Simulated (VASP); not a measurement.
VASP runs on Sn (diamond) share one base input (PBE GGA, plane waves, VASP's PBE PAW potentials (set 64)) and change the settings named in each case.

POSCAR:
```
Sn
1
    0.0000000000     3.2445000000     3.2445000000
    3.2445000000     0.0000000000     3.2445000000
    3.2445000000     3.2445000000     0.0000000000
Sn
2
Direct
  0.0000000000   0.0000000000   0.0000000000
  0.2500000000   0.2500000000   0.2500000000
```

### INCAR
```
ALGO = Normal
EDIFF = 1E-7
ENCUT = 550
GGA = PE
ISIF = 2
ISMEAR = 0
LASPH = .TRUE.
LCHARG = .FALSE.
LMAXMIX = 4
LREAL = .FALSE.
LWAVE = .FALSE.
NELM = 100
PREC = Accurate
SIGMA = 0.05
SYSTEM = Sn
```

### KPOINTS
```
kpoints
0
gamma
6 6 6
0 0 0
```

POTCAR, in this order: Sn_d (PBE.64 set). Program: vasp_std.

```json
[
 {"change": "base run", "P (GPa)": "3.29", "electronic steps": "13"},
 {"change": "LOPTICS = .TRUE., NBANDS = 15, NEDOS = 601", "P (GPa)": "3.29", "electronic steps": "13"},
 {"change": "LOPTICS = .TRUE., NBANDS = 16, NEDOS = 601", "P (GPa)": "3.29", "electronic steps": "13"},
 {"change": "LOPTICS = .TRUE., NBANDS = 18, NEDOS = 601", "P (GPa)": "3.29", "electronic steps": "13"},
 {"change": "LOPTICS = .TRUE., NBANDS = 22, NEDOS = 601", "P (GPa)": "3.29", "electronic steps": "12"},
 {"change": "LOPTICS = .TRUE., NBANDS = 30, NEDOS = 601", "P (GPa)": "3.30", "electronic steps": "13"},
 {"change": "LOPTICS = .TRUE., NBANDS = 46, NEDOS = 601", "P (GPa)": "3.30", "electronic steps": "13"},
 {"change": "LOPTICS = .TRUE., NBANDS = 78, NEDOS = 601", "P (GPa)": "3.29", "electronic steps": "13"},
 {"change": "LOPTICS = .TRUE., NBANDS = 142, NEDOS = 601", "P (GPa)": "3.29", "electronic steps": "13"}
]
```

The compound is Sn in the diamond structure, grey tin, stable below 13 °C. The cell was not relaxed at this level.
